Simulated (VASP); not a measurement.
Energy against volume of Mg2Si (antifluorite). Level of theory: vdW-DF-cx, VASP's PBE PAW potentials (set 64) (plane waves; VASP). Numerical set-up: 520 eV cut-off, 6×6×6 Γ-centred mesh, Gaussian smearing of 0.050 eV, potentials Mg Si.

```
V (Å³/atom)  E (eV/atom)
-----------  -----------
20.662          -1.73262
21.301          -1.73595
21.940          -1.73260
22.579          -1.72353
```

Fit these four points and predict the energy of the run at 20.023 Å³/atom.

A cubic in V^(−2/3), the third-order Birch-Murnaghan form, passes through the four points with V0 = 21.28 Å³/atom and B0 = 56 GPa, and gives -1.7215 eV/atom there. The run gave -1.7215 eV/atom, -0.1 meV/atom from the fit; all five points give B0 = 56 GPa.

The compound is Mg2Si in the antifluorite structure. It was relaxed first.
